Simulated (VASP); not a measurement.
# Si5Sn in VASP: notebook, part 2 of 2

VASP 6.6.1. Earlier steps stand in the parts before.

## 5. Single point, PBE

Input file INCAR:

```
ALGO = Normal
EDIFF = 1E-6
ENCUT = 400
GGA = PE
GGA_COMPAT = False
ISIF = 2
ISMEAR = -1
ISYM = -1
LASPH = True
LCHARG = False
LREAL = Auto
LWAVE = False
NBANDS = 66
NELM = 120
PREC = Accurate
SIGMA = 0.1034
```

Input file KPOINTS:

```
explicit points
1
Reciprocal
  0.25000000   0.25000000   0.25000000 1
```

Input file POSCAR:

```
Si5Sn
1.0
    7.5203950000     -0.0852670000     -0.0251750000
   -0.0852670000      6.9258340000      0.0495830000
   -0.0251750000      0.0495830000      7.2173390000
Si Sn
15 3
Direct
    0.6684844167      0.4007115822      0.5241465882
    0.2143326768      0.8981806902      0.4593135132
    0.1997076685      0.6864904441      0.1675698460
    0.4870929061      0.5877730520      0.0566598039
    0.8451805735      0.1827905972      0.7025125347
    0.2228789284      0.2261788994      0.4305851989
    0.8740967708      0.8488163353      0.9822030704
    0.9570459711     -0.0125727539      0.2676773292
    0.9048645556      0.8725587348      0.5550114641
    0.0247842247      0.5361160565      0.8863615386
    0.5190234708      0.7092521528      0.4231067110
    0.1216913315      0.1220428775      0.9436206789
    0.7471628858      0.6248365308      0.7274317523
    0.3059953128      0.8392614806      0.8331404871
    0.6289639384      0.9329804627      0.7934384400
    0.9169290793      0.4020177809      0.2681236730
    0.5273061507      0.1110882070      0.1674431318
    0.3589723496      0.4024523530      0.7661155079
```

Potentials or basis: VASP PAW PBE potentials, release 64 (Si, Sn_d).

Started as:

```bash
$ cat potpaw_PBE.64/Si/POTCAR potpaw_PBE.64/Sn_d/POTCAR > POTCAR
$ mpirun -np 1 vasp_std > vasp.out
```

OUTCAR:

```text
EDIFF = 1E-6
   ENCUT = 400
   GGA = PE
   ISIF = 2
   ISMEAR = -1
   ISYM = -1
   LASPH = True
   LREAL = Auto
   NELM = 120
   PREC = Accurate

 ion  position               nearest neighbor table
   1  0.668  0.401  0.524-  13 2.22   5 2.39  11 2.53  16 2.64  18 2.92  17 3.43
   2  0.214  0.898  0.459-   6 2.28   9 2.43   8 2.46   3 2.58  11 2.68  14 2.81
   3  0.200  0.686  0.168-   4 2.43   2 2.58  10 2.63  14 2.74   8 2.90  16 2.95   7 3.02  11 3.02

   4  0.487  0.588  0.057-   3 2.43  18 2.64  14 2.74  11 2.79  13 3.09  17 3.41
   5  0.845  0.183  0.703-   1 2.39  15 2.43   9 2.46  12 2.74   7 3.06  10 3.08
   6  0.223  0.226  0.431-   2 2.28   8 2.82  16 2.87  18 2.90  17 3.11
   7  0.874  0.849  0.982-   8 2.36  15 2.36  10 2.57  13 2.59  12 2.64   3 3.02   5 3.06   9 3.10

   8  0.957  0.987  0.268-   9 2.24   7 2.36   2 2.46  12 2.79   6 2.82  16 2.89   3 2.90  17 3.43

   9  0.905  0.873  0.555-   8 2.24  13 2.40   2 2.43   5 2.46  15 2.75   7 3.10
  10  0.025  0.536  0.886-  13 2.46   7 2.57   3 2.63  18 2.84  14 2.97  12 3.00  16 3.01   5 3.08
[... 5 lines left out ...]
  14  0.306  0.839  0.833-  15 2.52  12 2.57   4 2.74   3 2.74   2 2.81  10 2.97  18 3.11
  15  0.629  0.933  0.793-   7 2.36  13 2.39   5 2.43  14 2.52   9 2.75  17 3.09
  16  0.917  0.402  0.268-   1 2.64   6 2.87   8 2.89   3 2.95  10 3.01  17 3.59
  17  0.527  0.111  0.167-  15 3.09   6 3.11  11 3.32   4 3.41   8 3.43   1 3.43  12 3.44  16 3.59
                            18 3.74
  18  0.359  0.402  0.766-   4 2.64  10 2.84   6 2.90  12 2.90   1 2.92  14 3.11  13 3.28  11 3.44
                            17 3.74

IMPORTANT INFORMATION: All symmetrisations will be switched off!
NOSYMM: (Re-)initialisation of all symmetry stuff for point group C_1.

----------------------------------------------------------------------------------------

                                     Primitive cell

  volume of cell :     375.8400

  direct lattice vectors                    reciprocal lattice vectors
     7.520395000 -0.085267000 -0.025175000     0.132991782  0.001634080  0.000452666
    -0.085267000  6.925834000  0.049583000     0.001634080  0.144414123 -0.000986423
[... 103 lines left out ...]
   IVDW    =     0    specifies the selected vdW correction
   LEPSILON=     F    determine dielectric tensor
   LRPA    =     F    only Hartree local field effects (RPA)
 non-spin polarized calculation
  energy-cutoff  :      400.00
  volume of cell :      375.84
 maximum number of plane-waves:      6818
 NGX is ok and might be reduce to    48
   NGX = 25   NGY = 23   NGZ = 23

 number of electron     101.9999989 magnetization

 Free energy of the ion-electron system (eV)
  ---------------------------------------------------
  ext. energy  EPLUGINS =         0.00000000
  ---------------------------------------------------
  free energy    TOTEN  =       -83.39669015 eV

  energy without entropy =      -83.21424980  energy(sigma->0) =      -83.30546998

 E-fermi :   6.5940     XC(G=0):  -9.8400

 val. band max:        6.3984726476   @ k =   0.2500   0.2500   0.2500
 cond. band min:       6.7820200608   @ k =   0.2500   0.2500   0.2500
 fundamental gap:      0.3835474132
 Fermi energy:         6.5939938250

 k-point     1 :       0.2500    0.2500    0.2500
  band No.  band energies     occupation
      1     -15.0389      2.00000
      2     -15.0182      2.00000
      3     -15.0082      2.00000
      4     -15.0045      2.00000
      5     -14.9845      2.00000
      6     -14.9342      2.00000
[... 55 lines left out ...]
     62       8.9564      0.00000
     63       9.2278      0.00000
 [bands above 63 left out]

------------------------ aborting loop because EDIFF is reached ----------------------------------------

  FORCE on cell =-STRESS in cart. coord.  units (eV):
  Direction    XX          YY          ZZ          XY          YZ          ZX
  --------------------------------------------------------------------------------------
  -------------------------------------------------------------------------------------
  Total      -11.3212431      0.4807707     -1.9931369     13.5019041      8.7770470      4.3927083
  in kB      -48.2615961      2.0494887     -8.4965906     57.5575875     37.4158819     18.7257804
  external PRESSURE =     -18.2362327 kB  Pullay stress =       0.0000000 kB

 VOLUME and BASIS-vectors are now :
 -----------------------------------------------------------------------------
  energy-cutoff  :      400.00
  volume of cell :      375.84
      direct lattice vectors                 reciprocal lattice vectors
     7.520395000 -0.085267000 -0.025175000     0.132991782  0.001634080  0.000452666
    -0.085267000  6.925834000  0.049583000     0.001634080  0.144414123 -0.000986423
    -0.025175000  0.049583000  7.217339000     0.000452666 -0.000986423  0.138563577

 POSITION                                       TOTAL-FORCE (eV/Angst)
 -----------------------------------------------------------------------------------
      4.97990      2.74425      3.78598        -1.282267     -1.054093     -0.652673
      1.52372      6.22515      3.35416         0.332867     -1.216417      0.732016
      1.43913      4.74580      1.23842        -0.018674     -0.229600     -0.392078
      3.61159      4.03210      0.42581        -0.006079      0.586553      0.747342
      6.32282      1.22874      5.05806         0.797718     -0.504900      0.580464
      1.64601      1.56882      3.11328         0.750486      0.407450     -0.305791
[... 10 lines left out ...]
      3.95186      0.73272      1.20073         0.001680      0.366193      0.344089
      2.64601      2.79470      5.54023        -0.609815     -0.474634     -0.577183
 -----------------------------------------------------------------------------------
    total drift:                               -0.000236     -0.002812     -0.000616

  FREE ENERGIE OF THE ION-ELECTRON SYSTEM (eV)
  ---------------------------------------------------
  free  energy   TOTEN  =       -83.3966901535 eV

  energy  without entropy=      -83.2142497971  energy(sigma->0) =      -83.30546998
```

OSZICAR:

```text
N       E                     dE             d eps       ncg     rms          rms(c)
DAV:   1     0.638955876012E+03    0.63896E+03   -0.36600E+04   132   0.133E+03
DAV:   2     0.156034939756E+02   -0.62335E+03   -0.59799E+03   140   0.312E+02
DAV:   3    -0.802965450937E+02   -0.95900E+02   -0.91650E+02   166   0.131E+02
DAV:   4    -0.854587942605E+02   -0.51622E+01   -0.50657E+01   160   0.311E+01
DAV:   5    -0.856485671120E+02   -0.18977E+00   -0.18866E+00   184   0.616E+00    0.113E+01
DAV:   6    -0.834910297824E+02    0.21575E+01   -0.50541E+00   168   0.794E+00    0.622E+00
DAV:   7    -0.834153990788E+02    0.75631E-01   -0.21169E+00   168   0.387E+00    0.272E+00
DAV:   8    -0.833978508685E+02    0.17548E-01   -0.19933E-01   160   0.178E+00    0.115E+00
DAV:   9    -0.833966449144E+02    0.12060E-02   -0.26643E-02   160   0.604E-01    0.319E-01
DAV:  10    -0.833965697328E+02    0.75182E-04   -0.29196E-03   168   0.214E-01    0.191E-01
DAV:  11    -0.833966832327E+02   -0.11350E-03   -0.66532E-04   168   0.884E-02    0.502E-02
DAV:  12    -0.833966837241E+02   -0.49136E-06   -0.12000E-04   160   0.386E-02    0.277E-02
DAV:  13    -0.833966898714E+02   -0.61474E-05   -0.21761E-05   144   0.174E-02    0.706E-03
DAV:  14    -0.833966901535E+02   -0.28207E-06   -0.26967E-06   120   0.755E-03
   1 F= -.83396690E+02 E0= -.83305470E+02  d E =-.182440E+00
```

stdout:

```text
POSCAR found type information on POSCAR SiSn
 POSCAR found :  2 types and      18 ions
 scaLAPACK will be used
 LDA part: xc-table for (Slater+PW92), standard interpolation
 POSCAR, INCAR and KPOINTS ok, starting setup
 FFT: planning ... GRIDC
 FFT: planning ... GRID_SOFT
 FFT: planning ... GRID
 WAVECAR not read
 entering main loop
```

Run time: 36 s. Hardware: 1 thread of Intel Xeon Platinum 8488C (Sapphire Rapids), shared host; peak memory 0.31 GiB.

What came out:

* Free energy: -83.3967 eV
* Pressure: -1.8 GPa
* Largest force: 1.784 eV/Å

Forces on the atoms (eV/Å):
```
Si  -1.282 -1.054 -0.653
Si   0.333 -1.216  0.732
Si  -0.019 -0.230 -0.392
Si  -0.006  0.587  0.747
Si   0.798 -0.505  0.580
Si   0.750  0.407 -0.306
Si   0.273  0.040  0.514
Si   0.221  0.670 -1.230
Si  -0.162 -0.384  0.568
Si   0.136 -0.132  1.024
Si   0.000  0.770 -0.339
Si  -0.371 -0.090 -0.113
Si   0.579  0.769 -0.098
Si   0.202  0.474  0.295
Si  -1.281 -0.193  0.185
Sn   0.437  0.196 -1.281
Sn   0.002  0.366  0.344
Sn  -0.610 -0.475 -0.577
```

Caveat: the atoms stand as in a frame of molecular dynamics; spin-orbit coupling is left out, which moves the levels of the heavy elements.

## 6. Single point, PBE

Input file INCAR:

```
SYSTEM = Si5Sn
PREC = Accurate
ENCUT = 400
EDIFF = 1E-6
ISMEAR = -1
SIGMA = 0.1034
LREAL = Auto
LASPH = .True.
NELM = 120
ALGO = Normal
ISIF = 2
LWAVE = .False.
LCHARG = .True.
GGA = PE
LELF = .True.
LVHAR = .True.
ISYM = -1
NBANDS = 66
GGA_COMPAT = .False.
```

KPOINTS is that of step 5.

Input file POSCAR:

```
Si5Sn
1.0
    7.5203950000     -0.0852670000     -0.0251750000
   -0.0852670000      6.9258340000      0.0495830000
   -0.0251750000      0.0495830000      7.2173390000
Si Sn
15 3
Direct
    0.6089278169      0.3543549678      0.5359652325
    0.2705939978      0.8718104353      0.5368853018
    0.1219936396      0.7268843648      0.1598851159
    0.4268328870      0.6894690429      0.0694718059
    0.8553776053      0.1693794662      0.6943391171
    0.3004836806      0.2283163433      0.3715638225
    0.8204489215      0.8491906082      0.9778761097
    0.9646339439      0.0292595182      0.2515756687
    0.9208736641      0.8655929722      0.5534134254
   -0.0012784656      0.4991097917      0.8790800119
    0.5289236804      0.7231395410      0.3869736791
    0.0677105454      0.1493791529      0.9499477503
    0.7344616511      0.6357059605      0.6800392587
    0.2509901116      0.8589839528      0.8509551338
    0.5507702216      0.9356409341      0.8160605669
    0.8839885858      0.3885194544      0.2700080255
    0.5338602102      0.0534283167      0.1889963593
    0.3529411726      0.3813624548      0.7713365271
```

Potentials or basis: VASP PAW PBE potentials, release 64 (Si, Sn_d).

Started as:

```bash
$ cat potpaw_PBE.64/Si/POTCAR potpaw_PBE.64/Sn_d/POTCAR > POTCAR
$ mpirun -np 1 vasp_std > vasp.out
```

OUTCAR:

```text
SYSTEM = Si5Sn
   PREC = Accurate
   ENCUT = 400
   EDIFF = 1E-6
   ISMEAR = -1
   LREAL = Auto
   LASPH = .True.
   NELM = 120
   ISIF = 2
   GGA = PE
   ISYM = -1

 ion  position               nearest neighbor table
   1  0.609  0.354  0.536-  13 2.39   5 2.53  18 2.59   6 2.73  11 2.83  16 2.84  17 3.32
   2  0.271  0.872  0.537-  14 2.27  11 2.48   9 2.63   6 2.73  15 2.94   3 3.11  17 3.42
   3  0.122  0.727  0.160-   4 2.41   8 2.53  14 2.58  10 2.73   7 2.76  16 3.02   2 3.11
   4  0.427  0.689  0.069-  14 2.37   3 2.41  11 2.42  15 2.64  17 2.78  18 3.09
[... 234 lines left out ...]
  Total       -2.9151964      1.6157065     -1.8467788     10.7579778     10.0619301      0.4848424
  in kB      -12.4272598      6.8876336     -7.8726774     45.8604389     42.8932406      2.0668460
  external PRESSURE =      -4.4707678 kB  Pullay stress =       0.0000000 kB

 VOLUME and BASIS-vectors are now :
 -----------------------------------------------------------------------------
  energy-cutoff  :      400.00
  volume of cell :      375.84
      direct lattice vectors                 reciprocal lattice vectors
     7.520395000 -0.085267000 -0.025175000     0.132991782  0.001634080  0.000452666
    -0.085267000  6.925834000  0.049583000     0.001634080  0.144414123 -0.000986423
    -0.025175000  0.049583000  7.217339000     0.000452666 -0.000986423  0.138563577

 POSITION                                       TOTAL-FORCE (eV/Angst)
 -----------------------------------------------------------------------------------
      4.53567      2.42886      3.87048         0.383527     -0.111642     -0.709297
      1.94712      6.04156      3.91130        -0.631412      0.794016     -1.307244
      0.85144      5.03181      1.18692        -0.657259     -0.763599     -0.366086
      3.14941      4.74220      0.52484         0.393715     -1.648206     -0.545830
      6.40085      1.13459      4.99814        -0.339846     -0.548763      0.235619
      2.23093      1.57408      2.68546        -0.914105     -0.132447      1.752801
[... 10 lines left out ...]
      4.00553      0.33389      1.35326         1.237354      1.036180     -0.845259
      2.60232      2.64940      5.57702        -0.915309      0.472133      0.958250
 -----------------------------------------------------------------------------------
    total drift:                               -0.003980      0.000960      0.002464

  FREE ENERGIE OF THE ION-ELECTRON SYSTEM (eV)
  ---------------------------------------------------
  free  energy   TOTEN  =       -83.0659381378 eV

  energy  without entropy=      -82.8211059012  energy(sigma->0) =      -82.94352202
```

OSZICAR:

```text
N       E                     dE             d eps       ncg     rms          rms(c)
DAV:   1     0.665358301166E+03    0.66536E+03   -0.36381E+04   132   0.133E+03
DAV:   2     0.286077112389E+02   -0.63675E+03   -0.60839E+03   132   0.319E+02
DAV:   3    -0.769799280413E+02   -0.10559E+03   -0.99186E+02   158   0.135E+02
DAV:   4    -0.846341292721E+02   -0.76542E+01   -0.74876E+01   176   0.359E+01
DAV:   5    -0.848413074044E+02   -0.20718E+00   -0.20600E+00   168   0.615E+00    0.111E+01
DAV:   6    -0.832115107204E+02    0.16298E+01   -0.33647E+00   168   0.709E+00    0.624E+00
DAV:   7    -0.830795317704E+02    0.13198E+00   -0.15647E+00   168   0.352E+00    0.235E+00
DAV:   8    -0.830668702818E+02    0.12661E-01   -0.15546E-01   168   0.172E+00    0.883E-01
DAV:   9    -0.830657035678E+02    0.11667E-02   -0.19701E-02   160   0.559E-01    0.291E-01
DAV:  10    -0.830657906391E+02   -0.87071E-04   -0.27203E-03   160   0.214E-01    0.149E-01
DAV:  11    -0.830659206502E+02   -0.13001E-03   -0.50528E-04   168   0.811E-02    0.495E-02
DAV:  12    -0.830659330496E+02   -0.12399E-04   -0.58238E-05   184   0.311E-02    0.195E-02
DAV:  13    -0.830659379038E+02   -0.48542E-05   -0.12486E-05   152   0.159E-02    0.534E-03
DAV:  14    -0.830659381378E+02   -0.23403E-06   -0.15001E-06    96   0.551E-03
   1 F= -.83065938E+02 E0= -.82943522E+02  d E =-.244832E+00
```

stdout:

```text
POSCAR found type information on POSCAR SiSn
 POSCAR found :  2 types and      18 ions
 scaLAPACK will be used
 LDA part: xc-table for (Slater+PW92), standard interpolation
 POSCAR, INCAR and KPOINTS ok, starting setup
 FFT: planning ... GRIDC
 FFT: planning ... GRID_SOFT
 FFT: planning ... GRID
 WAVECAR not read
 entering main loop
```

Wall time 37 s (1 thread of Intel Xeon Platinum 8488C (Sapphire Rapids), shared host); peak memory 0.31 GiB.

Results:

- Free energy: -83.0659 eV
- Pressure: -0.4 GPa
- Largest force: 1.981 eV/Å

Forces in eV/Å, atoms in the order of the input:
```
Si   0.384 -0.112 -0.709
Si  -0.631  0.794 -1.307
Si  -0.657 -0.764 -0.366
Si   0.394 -1.648 -0.546
Si  -0.340 -0.549  0.236
Si  -0.914 -0.132  1.753
Si   0.540  0.099  0.237
Si   0.323 -1.621  0.156
Si   1.201  1.099 -0.924
Si  -0.025  0.322  0.279
Si   0.082 -0.446  1.059
Si  -0.018 -0.355 -0.192
Si  -0.469 -0.070  0.351
Si  -1.659  0.166  0.531
Si   1.556  0.149 -0.391
Sn  -0.087  1.559 -0.280
Sn   1.237  1.036 -0.845
Sn  -0.915  0.472  0.958
```

Stress tensor (GPa, compression positive):
```
-1.24  4.59  0.21
 4.59  0.69  4.29
 0.21  4.29 -0.79
```

Levels at points of the mesh, in eV from the Fermi level:
```csv
k point,band 47,band 48,band 49,band 50,band 51,band 52,band 53,band 54,band 55,band 56
"(0.25, 0.25, 0.25)",-1.09,-1.00,-0.76,-0.39,-0.15,0.15,0.42,0.76,0.96,1.09
```

Caveat: the atoms stand as in a frame of molecular dynamics; spin-orbit coupling is left out, which moves the levels of the heavy elements.

## 7. Summary

```tsv
cell	cutoff (eV)	smearing	pressure (GPa)	largest force (eV/Å)
as given, atomic positions A	520	fermi-dirac 0.05 eV	-2.5	1.27
as given, atomic positions B	520	fermi-dirac 0.05 eV	-2.0	2.80
as given, atomic positions C	520	fermi-dirac 0.05 eV	-2.3	1.27
as given, atomic positions D	400	fermi-dirac 0.1034 eV	-1.8	1.78
as given, atomic positions E	400	fermi-dirac 0.1034 eV	-0.4	1.98
```

Alike in all rows: task single point; level PBE; potentials or basis VASP PAW PBE potentials, release 64 (Si, Sn_d); no spin polarisation; k mesh 1 × 1 × 1, shifted.

Caveats: some runs use coarse meshes; the atoms stand as in a frame of molecular dynamics; spin-orbit coupling is left out, which moves the levels of the heavy elements.

Total energies depend on the potentials used, so only differences within one code and one set of settings carry meaning.
